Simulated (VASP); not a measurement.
# Y3Lu (Pm-3m) in VASP: relaxation of cell and atoms with LDA

Aim: the relaxation of cell and atoms of Y3Lu with LDA.

All numbers are computed with VASP 6.6.1; they aren't measurements. Logs are shortened: lines on timing, memory, paths and dates and some standing lists are left out, and cuts for length are marked.

### Step 1. The cell of the first run

Symmetry: Pm-3m, No. 221, cubic system. The conventional cell has a = 5.043 Å, b = 5.043 Å, c = 5.043 Å, α = 90.00°, β = 90.00°, γ = 90.00°. Lu (site symmetry m-3m) has 12 Y at 3.57 Å within 4.7 Å. Y (site symmetry 4/mmm) has 4 Lu at 3.57 Å and 8 Y at 3.57 Å within 4.7 Å.

### Step 2. Relaxation of cell and atoms, LDA

The input, INCAR:

```
SYSTEM = Y3Lu
PREC = Accurate
ENCUT = 600
EDIFF = 1E-6
ISMEAR = -1
SIGMA = 0.05
LREAL = .False.
LASPH = .True.
NELM = 60
ALGO = Normal
ISIF = 3
LWAVE = .False.
LCHARG = .False.
GGA = CA
IBRION = 2
NSW = 80
EDIFFG = -0.01
```

The input, KPOINTS:

```
Automatic mesh
0
Gamma
  5 5 5
  0 0 0
```

The input, POSCAR:

```
Y3Lu
1.0
    5.0425000000      0.0000000000      0.0000000000
    0.0000000000      5.0425000000      0.0000000000
    0.0000000000      0.0000000000      5.0425000000
Lu Y
1 3
Direct
    0.0000000000      0.0000000000      0.0000000000
    0.0000000000      0.5000000000      0.5000000000
    0.5000000000      0.0000000000      0.5000000000
    0.5000000000      0.5000000000      0.0000000000
```

Potentials or basis: VASP PAW PBE potentials, release 64 (Lu, Y_sv).

Command:

```sh
$ cat potpaw_PBE.64/Lu/POTCAR potpaw_PBE.64/Y_sv/POTCAR > POTCAR
$ mpirun -np 1 vasp_std > vasp.out
```

OUTCAR:

```text
SYSTEM = Y3Lu
   PREC = Accurate
   ENCUT = 600
   EDIFF = 1E-6
   ISMEAR = -1
   LREAL = .False.
   LASPH = .True.
   NELM = 60
   ISIF = 3
   GGA = CA
   IBRION = 2
   NSW = 80
   EDIFFG = -0.01

 ion  position               nearest neighbor table
   1  0.000  0.000  0.000-   2 3.57   3 3.57   4 3.57   2 3.57   3 3.57   2 3.57   4 3.57   2 3.57
                             3 3.57   4 3.57   3 3.57   4 3.57
   2  0.000  0.500  0.500-   1 3.57   3 3.57   4 3.57   1 3.57   4 3.57   1 3.57   3 3.57   1 3.57
                             3 3.57   4 3.57   4 3.57   3 3.57
   3  0.500  0.000  0.500-   1 3.57   2 3.57   4 3.57   1 3.57   4 3.57   2 3.57   4 3.57   4 3.57
                             1 3.57   2 3.57   1 3.57   2 3.57
   4  0.500  0.500  0.000-   1 3.57   2 3.57   3 3.57   2 3.57   3 3.57   1 3.57   3 3.57   3 3.57
                             1 3.57   2 3.57   2 3.57   1 3.57

  LATTYP: Found a simple cubic cell.
 ALAT       =     5.0425000000

  Lattice vectors:

 A1 = (   5.0425000000,   0.0000000000,   0.0000000000)
 A2 = (   0.0000000000,   5.0425000000,   0.0000000000)
 A3 = (   0.0000000000,   0.0000000000,   5.0425000000)

Analysis of symmetry for initial positions (statically):
=====================================================================
 Subroutine PRICEL returns:
 Original cell was already a primitive cell.

 Routine SETGRP: Setting up the symmetry group for a
 simple cubic supercell.

 Subroutine GETGRP returns: Found 48 space group operations
 (whereof 48 operations were pure point group operations)
 out of a pool of 48 trial point group operations.

The static configuration has the point symmetry O_h .

Analysis of symmetry for dynamics (positions and initial velocities):
=====================================================================
 Subroutine PRICEL returns:
 Original cell was already a primitive cell.

 Routine SETGRP: Setting up the symmetry group for a
 simple cubic supercell.

 Subroutine GETGRP returns: Found 48 space group operations
 (whereof 48 operations were pure point group operations)
 out of a pool of 48 trial point group operations.

The dynamic configuration has the point symmetry O_h .

 Subroutine INISYM returns: Found 48 space group operations
 (whereof 48 operations are pure point group operations),
 and found     1 'primitive' translations

----------------------------------------------------------------------------------------

                                     Primitive cell

  volume of cell :     128.2147

  direct lattice vectors                    reciprocal lattice vectors
     5.042500000  0.000000000  0.000000000     0.198314328  0.000000000  0.000000000
     0.000000000  5.042500000  0.000000000     0.000000000  0.198314328  0.000000000
     0.000000000  0.000000000  5.042500000     0.000000000  0.000000000  0.198314328

  length of vectors
[... 59 lines left out ...]
   NGX,Y,Z   is equivalent  to a cutoff of  13.19, 13.19, 13.19 a.u.
   NGXF,Y,Z  is equivalent  to a cutoff of  26.38, 26.38, 26.38 a.u.
 SYSTEM =  Y3Lu
   PREC   = accura    normal or accurate (medium, high low for compatibility)
   ISTART =      0    job   : 0-new  1-cont  2-samecut
   ICHARG =      2    charge: 1-file 2-atom 10-const
   ISPIN  =      1    spin polarized calculation?
   LNONCOLLINEAR =      F non collinear calculations
   LSORBIT =      F    spin-orbit coupling
   LASPH  =      T    aspherical Exc in radial PAW
   ENCUT  =  600.0 eV  44.10 Ry    6.64 a.u.  10.07 10.07 10.07*2*pi/ulx,y,z
   NELM   =     60;   NELMIN=  2; NELMDL= -5     # of ELM steps
   EDIFF  = 0.1E-05   stopping-criterion for ELM
   LREAL  =      F    real-space projection
   EDIFFG = -.1E-01   stopping-criterion for IOM
   NSW    =     80    number of steps for IOM
   IBRION =      2    ionic relax: 0-MD 1-quasi-New 2-CG
   NFREE  =      1    steps in history (QN), initial steepest desc. (CG)
   ISIF   =      3    stress and relaxation
   ISYM   =      2    0-nonsym 1-usesym 2-fastsym
   POTIM  = 0.5000    time-step for ionic-motion
   TEBEG  =    0.0;   TEEND  =   0.0 temperature during run
   PSTRESS=    0.0 pullay stress
   NELECT =      58.0000    total number of electrons
   NUPDOWN=      -1.0000    fix difference up-down
   EMIN   =  10.00;   EMAX   =-10.00  energy-range for DOS
   EFERMI =   0.00;   METHOD = LEGACY
   ISMEAR =    -1;   SIGMA  =   0.05  broadening in eV -4-tet -1-fermi 0-gaus
   EFERMI_NEDOS =   21; number of points for ismear=-14 and -15
   IALGO  =     38    algorithm
   IMIX   =      4    mixing-type and parameters
     AMIX     =   0.40;   BMIX     =  1.00
     AMIX_MAG =   1.60;   BMIX_MAG =  1.00
  volume/ion in A,a.u.               =      32.05       216.31
  Fermi-wavevector in a.u.,A,eV,Ry     =   1.256719  2.374855 21.488269  1.579343
  Thomas-Fermi vector in A             =   2.390413
   LORBIT       =      0    0 simple, 1 ext, 2 COOP (PROOUT), +10 PAW based schemes
   GGA     = CA    functional components
   LHFCALC =     F    Hartree Fock is set to
   AEXX    =    0.0000 exact exchange contribution
   IVDW    =     0    specifies the selected vdW correction
   LEPSILON=     F    determine dielectric tensor
   LRPA    =     F    only Hartree local field effects (RPA)
 conjugate gradient relaxation of ions
 non-spin polarized calculation
  energy-cutoff  :      600.00
  volume of cell :      128.21
 maximum number of plane-waves:      4337
   NGX = 21   NGY = 21   NGZ = 21

--------------------------------------- Ionic step        1  -------------------------------------------

 number of electron      58.0000015 magnetization

 Free energy of the ion-electron system (eV)
  ---------------------------------------------------
  ext. energy  EPLUGINS =         0.00000000
  ---------------------------------------------------
  free energy    TOTEN  =       -25.86366411 eV

  energy without entropy =      -25.79310083  energy(sigma->0) =      -25.82838247

 E-fermi :   2.6020     XC(G=0):  -9.9266

 val. band max:        2.5856001068   @ k =   0.4000   0.2000   0.2000
 cond. band min:       2.7011647573   @ k =   0.4000   0.4000   0.0000
 fundamental gap:      0.1155646504
 Fermi energy:         2.6019774407

 k-point     1 :       0.0000    0.0000    0.0000
  band No.  band energies     occupation
      1     -53.5153      2.00000
      2     -39.7857      2.00000
      3     -39.7141      2.00000
      4     -39.7141      2.00000
      5     -24.3569      2.00000
      6     -24.3569      2.00000
[... 434 lines left out ...]
--------------------------------------- Ionic step        3  -------------------------------------------

 number of electron      58.0000022 magnetization

 Free energy of the ion-electron system (eV)
  ---------------------------------------------------
  ext. energy  EPLUGINS =         0.00000000
  ---------------------------------------------------
  free energy    TOTEN  =       -26.10085717 eV

  energy without entropy =      -26.05352963  energy(sigma->0) =      -26.07719340

 E-fermi :   3.1697     XC(G=0): -10.4470

 val. band max:        3.1182895731   @ k =   0.4000   0.2000   0.0000
 cond. band min:       3.2121948911   @ k =   0.4000   0.4000   0.2000
 fundamental gap:      0.0939053180
 Fermi energy:         3.1697422941

 k-point     1 :       0.0000    0.0000    0.0000
  band No.  band energies     occupation
      1     -52.6368      2.00000
      2     -38.9126      2.00000
      3     -38.7918      2.00000
      4     -38.7918      2.00000
      5     -23.5159      2.00000
      6     -23.5159      2.00000
[... 390 lines left out ...]
  FREE ENERGIE OF THE ION-ELECTRON SYSTEM (eV)
  ---------------------------------------------------
  free  energy   TOTEN  =       -26.1008571652 eV

  energy  without entropy=      -26.0535296290  energy(sigma->0) =      -26.07719340

 reached required accuracy - stopping structural energy minimisation
```

CONTCAR:

```text
Y3Lu
   1.00000000000000
     4.8398083461142862    0.0000000000000000   -0.0000000000000000
     0.0000000000000000    4.8398083461142862    0.0000000000000000
    -0.0000000000000000    0.0000000000000000    4.8398083461142862
  Lu              Y
     1     3
Direct
     0.0000000000000000    0.0000000000000000    0.0000000000000000
     0.0000000000000000    0.5000000000000000    0.5000000000000000
     0.5000000000000000    0.0000000000000000    0.5000000000000000
     0.5000000000000000    0.5000000000000000    0.0000000000000000

  0.00000000E+00  0.00000000E+00  0.00000000E+00
  0.00000000E+00  0.00000000E+00  0.00000000E+00
  0.00000000E+00  0.00000000E+00  0.00000000E+00
  0.00000000E+00  0.00000000E+00  0.00000000E+00
```

It took 6.9 min on 1 thread of Intel Xeon 8259CL, shared host; peak memory 0.25 GiB.

Results:

```yaml
Free_energy: -26.1009 eV
Relaxed_volume: 28.34 Å³/atom
Relaxed_cell: a = 4.840 Å, b = 4.840 Å, c = 4.840 Å, α = 90.00°, β = 90.00°, γ = 90.00°
Space_group_after_relaxing_to_0.1_Å: Pm-3m (No. 221)
Energy_gained_by_relaxing: 59.3 meV/atom
Ionic_steps: 3
Pressure_after_relaxing: 0.0 GPa
Band_gap_on_the_k_mesh: zero (bands 29 and 30 overlap by 1.71 eV)
```

The path:
```csv
step,energy change (eV),largest force (eV/Å),pressure (GPa),volume (Å³)
1,0.0000,0.0000,-4.65,128.21
2,-0.2334,0.0000,0.74,111.71
3,-0.2372,0.0000,-0.01,113.37
```

Final structure:
```
CELL_PARAMETERS angstrom
4.83981 0.00000 0.00000
0.00000 4.83981 0.00000
0.00000 0.00000 4.83981
ATOMIC_POSITIONS crystal
Lu 0.00000 0.00000 0.00000
Y 0.00000 0.50000 0.50000
Y 0.50000 0.00000 0.50000
Y 0.50000 0.50000 0.00000
```

Caveat: the PAW data sets were made with another functional, which shifts forces and pressure a little; spin-orbit coupling is left out, which moves the levels of the heavy elements.
